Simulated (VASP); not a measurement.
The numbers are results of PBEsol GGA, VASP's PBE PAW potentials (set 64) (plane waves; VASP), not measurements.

Input for VASP

KPOINTS:
```
Automatic mesh
0
Gamma
15 15 8
0 0 0
```

INCAR:
```
SYSTEM = ZrSe2
PREC = Accurate; ENCUT = 400; LREAL = F
LASPH = T; NBANDS = 48
EDIFF = 1E-7; NELM = 100; ALGO = Normal
LMAXMIX = 4
ISMEAR = 0; SIGMA = 0.01
GGA = PS
LWAVE = F; LCHARG = F; NEDOS = 1001
LOPTICS = T; CSHIFT = 0.1
```

**POSCAR**
```
ZrSe2
1
    1.8695412825    -3.2381407103     0.0000000000
    1.8695412825     3.2381407103    -0.0000000000
    0.0000000000    -0.0000000000     6.1464844437
Zr Se
1 2
Direct
  1.0000000000   1.0000000000   0.0000000000
  0.3333330000   0.6666670000   0.2576312748
  0.6666670000   0.3333330000   0.7423687252
```

POTCAR, in this order: Zr_sv Se (PBE.64 set). Program: vasp_std.

Without a dispersion term in the relaxation, distances and binding between the weakly bound layers, chains or molecules are unreliable, and so is what depends on them.

Task: Estimate the energy per atom (σ→0).

Result: 
```
Item                               Result
---------------------  ------------------
energy per atom (σ→0)  -669.4 kJ/mol-atom
```

### OSZICAR
```
...
DAV:   8    -0.208152768688E+02    0.92274E-02   -0.33915E-02 23480   0.646E-01    0.456E-01
DAV:   9    -0.208147655749E+02    0.51129E-03   -0.64209E-03 20952   0.285E-01    0.184E-01
DAV:  10    -0.208147568494E+02    0.87254E-05   -0.11087E-03 22488   0.940E-02    0.826E-02
DAV:  11    -0.208147316632E+02    0.25186E-04   -0.12365E-04 21224   0.284E-02    0.184E-02
DAV:  12    -0.208147372383E+02   -0.55751E-05   -0.48499E-06 21808   0.701E-03    0.644E-03
DAV:  13    -0.208147372167E+02    0.21616E-07   -0.86680E-07 22144   0.197E-03
   1 F= -.20814737E+02 E0= -.20814737E+02  d E =-.229678E-17
 imaginary and real dielectric function
```

The compound is ZrSe2 in the 1T layered structure. It was relaxed first.
